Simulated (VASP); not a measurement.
Calculation: r2SCAN meta-GGA, VASP's PBE PAW potentials (set 64) (plane waves; VASP).

VASP ran on this input.

**POSCAR**
```
TaC
1
    0.0000000000     2.2558936225     2.2558936225
    2.2558936225     0.0000000000     2.2558936225
    2.2558936225     2.2558936225     0.0000000000
Ta C
1 1
Direct
  0.0000000000   0.0000000000   0.0000000000
  0.5000000000   0.5000000000   0.5000000000
```

INCAR:
```
ALGO=Normal
EDIFF=1E-7
ENCUT=520
ISIF=2
ISMEAR=1
LASPH=.TRUE.
LCHARG=.FALSE.
LMAXMIX=6
LMIXTAU=.TRUE.
LREAL=.FALSE.
LWAVE=.FALSE.
METAGGA=R2SCAN
NELM=100
PREC=Accurate
SIGMA=0.1
SYSTEM=TaC
```

File KPOINTS:
```
Regular mesh
0
Gamma
14 14 14
```

POTCAR, in this order: Ta_pv C (PBE.64 set). Program: vasp_std.

The run wrote:

File OUTCAR:
```
 ion  position               nearest neighbor table
   1  0.000  0.000  0.000-   2 2.26   2 2.26   2 2.26   2 2.26   2 2.26   2 2.26
   2  0.500  0.500  0.500-   1 2.26   1 2.26   1 2.26   1 2.26   1 2.26   1 2.26
  LATTYP: Found a face centered cubic cell.
 ALAT       =     4.5117872450
 Subroutine PRICEL returns:
 Original cell was already a primitive cell.
 Subroutine GETGRP returns: Found 48 space group operations
The static configuration has the point symmetry O_h .
The dynamic configuration has the point symmetry O_h .
 Subroutine INISYM returns: Found 48 space group operations
 Subroutine IBZKPT returns following result:
 Found    104 irreducible k-points:

 Following reciprocal coordinates:
            Coordinates               Weight
  0.000000  0.000000  0.000000      1.000000
  0.071429  0.000000  0.000000      8.000000
  0.142857  0.000000  0.000000      8.000000
  0.214286  0.000000  0.000000      8.000000
  0.285714  0.000000  0.000000      8.000000
  0.357143  0.000000  0.000000      8.000000
  0.428571  0.000000  0.000000      8.000000
  0.500000  0.000000  0.000000      4.000000
  0.071429  0.071429  0.000000      6.000000
  0.142857  0.071429  0.000000     24.000000
  0.214286  0.071429  0.000000     24.000000
  0.285714  0.071429  0.000000     24.000000
  0.357143  0.071429  0.000000     24.000000
  0.428571  0.071429  0.000000     24.000000
  0.500000  0.071429  0.000000     24.000000
 -0.428571  0.071429  0.000000     24.000000
 -0.357143  0.071429  0.000000     24.000000
 -0.285714  0.071429  0.000000     24.000000
 -0.214286  0.071429  0.000000     24.000000
 -0.142857  0.071429  0.000000     24.000000
 -0.071429  0.071429  0.000000     12.000000
  0.142857  0.142857  0.000000      6.000000
  0.214286  0.142857  0.000000     24.000000
  0.285714  0.142857  0.000000     24.000000
  0.357143  0.142857  0.000000     24.000000
  0.428571  0.142857  0.000000     24.000000
  0.500000  0.142857  0.000000     24.000000
 -0.428571  0.142857  0.000000     24.000000
 -0.357143  0.142857  0.000000     24.000000
 -0.285714  0.142857  0.000000     24.000000
 -0.214286  0.142857  0.000000     24.000000
 -0.142857  0.142857  0.000000     12.000000
  0.214286  0.214286  0.000000      6.000000
  0.285714  0.214286  0.000000     24.000000
  0.357143  0.214286  0.000000     24.000000
  0.428571  0.214286  0.000000     24.000000
  0.500000  0.214286  0.000000     24.000000
 -0.428571  0.214286  0.000000     24.000000
 -0.357143  0.214286  0.000000     24.000000
 -0.285714  0.214286  0.000000     24.000000
   k-points           NKPTS =    104   k-points in BZ     NKDIM =    104   number of bands    NBANDS=     11
   number of dos      NEDOS =    301   number of ions     NIONS =      2
   total plane-waves  NPLWV =  13824
   dimension x,y,z NGX =    24 NGY =   24 NGZ =   24
   dimension x,y,z NGXF=    48 NGYF=   48 NGZF=   48
   ions per type =               1   1
   PREC   = accura    normal or accurate (medium, high low for compatibility)
   ISTART =      0    job   : 0-new  1-cont  2-samecut
   ICHARG =      2    charge: 1-file 2-atom 10-const
   ISPIN  =      1    spin polarized calculation?
   LNONCOLLINEAR =      F non collinear calculations
   LSORBIT =      F    spin-orbit coupling
   INIWAV =      1    electr: 0-lowe 1-rand  2-diag
   ENCUT  =  520.0 eV  38.22 Ry    6.18 a.u.   5.93  5.93  5.93*2*pi/ulx,y,z
   NELM   =    100;   NELMIN=  2; NELMDL= -5     # of ELM steps
   EDIFF  = 0.1E-06   stopping-criterion for ELM
   LREAL  =      F    real-space projection
   NLSPLINE    = F    spline interpolate recip. space projectors
   LMAXMIX     =    6 max onsite mixed and CHGCAR
...
```

### OSZICAR
```
       N       E                     dE             d eps       ncg     rms          rms(c)
DAV:   1     0.402826929485E+02    0.40283E+02   -0.84590E+03  2288   0.136E+03
DAV:   2    -0.629980656416E+02   -0.10328E+03   -0.99272E+02  2609   0.323E+02
DAV:   3    -0.664922326149E+02   -0.34942E+01   -0.34025E+01  2994   0.526E+01
DAV:   4    -0.665495882198E+02   -0.57356E-01   -0.57138E-01  2751   0.605E+00
DAV:   5    -0.665506130830E+02   -0.10249E-02   -0.10245E-02  2914   0.668E-01    0.241E+01
DAV:   6    -0.592471348091E+02    0.73035E+01   -0.13284E+01  2528   0.353E+01    0.853E+00
DAV:   7    -0.597240954173E+02   -0.47696E+00   -0.37793E-01  2456   0.680E+00    0.509E+00
DAV:   8    -0.595628837782E+02    0.16121E+00   -0.29737E-01  2552   0.594E+00    0.108E+00
DAV:   9    -0.598312390799E+02   -0.26836E+00   -0.14278E-01  2417   0.401E+00    0.399E-01
DAV:  10    -0.598242463291E+02    0.69928E-02   -0.47000E-02  2604   0.187E+00    0.369E-01
DAV:  11    -0.598309577985E+02   -0.67115E-02   -0.71314E-03  2677   0.883E-01    0.173E-01
DAV:  12    -0.598330021898E+02   -0.20444E-02   -0.13642E-03  2390   0.441E-01    0.581E-02
DAV:  13    -0.598330474757E+02   -0.45286E-04   -0.34169E-04  2763   0.206E-01    0.360E-02
DAV:  14    -0.598330500275E+02   -0.25518E-05   -0.85203E-05  2402   0.112E-01    0.251E-02
DAV:  15    -0.598330768625E+02   -0.26835E-04   -0.24940E-05  2519   0.418E-02    0.510E-03
DAV:  16    -0.598330684373E+02    0.84252E-05   -0.35429E-06  2576   0.211E-02    0.146E-03
DAV:  17    -0.598330696563E+02   -0.12190E-05   -0.16782E-07  1854   0.442E-03    0.104E-03
DAV:  18    -0.598330681135E+02    0.15427E-05   -0.67687E-08  1210   0.365E-03    0.289E-04
DAV:  19    -0.598330683782E+02   -0.26463E-06   -0.11875E-08  1171   0.169E-03    0.307E-04
DAV:  20    -0.598330678748E+02    0.50341E-06   -0.27123E-09  1174   0.835E-04    0.263E-04
DAV:  21    -0.598330679650E+02   -0.90293E-07   -0.13358E-09  1180   0.481E-04
   1 F= -.59833068E+02 E0= -.59832809E+02  d E =-.776216E-03
```

OUTCAR:
```
------------------------ aborting loop because EDIFF is reached ----------------------------------------
  FORCE on cell =-STRESS in cart. coord.  units (eV):
  Direction    XX          YY          ZZ          XY          YZ          ZX
  --------------------------------------------------------------------------------------
  Total       -1.3363475     -1.3363475     -1.3363475      0.0000000      0.0000000      0.0000000
  in kB      -93.2489921    -93.2489921    -93.2489921      0.0000000      0.0000000      0.0000000
  external PRESSURE =     -93.2489921 kB  Pullay stress =       0.0000000 kB
  volume of cell :       22.96
      direct lattice vectors                 reciprocal lattice vectors
     0.000000000  2.255893622  2.255893622    -0.221641657  0.221641657  0.221641657
     2.255893622  0.000000000  2.255893622     0.221641657 -0.221641657  0.221641657
     2.255893622  2.255893622  0.000000000     0.221641657  0.221641657 -0.221641657
 POSITION                                       TOTAL-FORCE (eV/Angst)
 -----------------------------------------------------------------------------------
      0.00000      0.00000      0.00000         0.000000      0.000000     -0.000000
      2.25589      2.25589      2.25589        -0.000000     -0.000000      0.000000
 -----------------------------------------------------------------------------------
    total drift:                                0.000000     -0.000000     -0.000000
  FREE ENERGIE OF THE ION-ELECTRON SYSTEM (eV)
  ---------------------------------------------------
  free  energy   TOTEN  =       -59.8330679650 eV

  energy  without entropy=      -59.8322917488  energy(sigma->0) =      -59.83280923
```
(Selected blocks of OUTCAR.)

**OUTCAR**
```
 val. band max:        8.1799958548   @ k =   0.1429   0.0714   0.0000

 cond. band min:       8.1903753917   @ k =  -0.2143   0.1429   0.0000


 Fermi energy:         8.1834874893

 k-point     1 :       0.0000    0.0000    0.0000
  band No.  band energies     occupation
      1     -28.4631      2.00000
      2     -28.4631      2.00000
      3     -28.4631      2.00000
      4      -7.3992      2.00000
      5       6.7971      2.00000
      6       6.7971      2.00000
      7       6.7971      2.00000
      8       7.4846      2.00000
      9       7.4846      2.00000
     10       7.4846      2.00000
     11       8.6421     -0.00000

 k-point     2 :       0.0714    0.0000    0.0000
  band No.  band energies     occupation
      1     -28.4968      2.00000
      2     -28.4664      2.00000
      3     -28.4664      2.00000
      4      -7.2590      2.00000
      5       5.9785      2.00000
      6       6.3254      2.00000
      7       6.3254      2.00000
      8       7.2163      2.00000
      9       7.2163      2.00000
     10       7.9868      2.01778
     11       9.6667     -0.00000

 k-point     3 :       0.1429    0.0000    0.0000
  band No.  band energies     occupation
      1     -28.5903      2.00000
      2     -28.4758      2.00000
      3     -28.4758      2.00000
      4      -6.8518      2.00000
      5       4.7023      2.00000
      6       5.2446      2.00000
      7       5.2446      2.00000
      8       7.5441      2.00000
      9       7.5441      2.00000
     10       8.4742     -0.00031
     11      11.2540      0.00000

 k-point     4 :       0.2143    0.0000    0.0000
  band No.  band energies     occupation
      1     -28.7225      2.00000
      2     -28.4893      2.00000
      3     -28.4893      2.00000
      4      -6.2158      2.00000
      5       3.3438      2.00000
      6       4.2658      2.00000
      7       4.2658      2.00000
      8       8.1492      1.54405
      9       8.1492      1.54404
...
```

Unless said otherwise, spin-orbit coupling is left out, though it shifts the bands of the heavy elements here.

The compound is TaC in the rock salt structure. This cell is one point of a volume scan, at 1.03 of the reference volume. The electron count is odd and the run is not spin-polarised, which forces a metal.
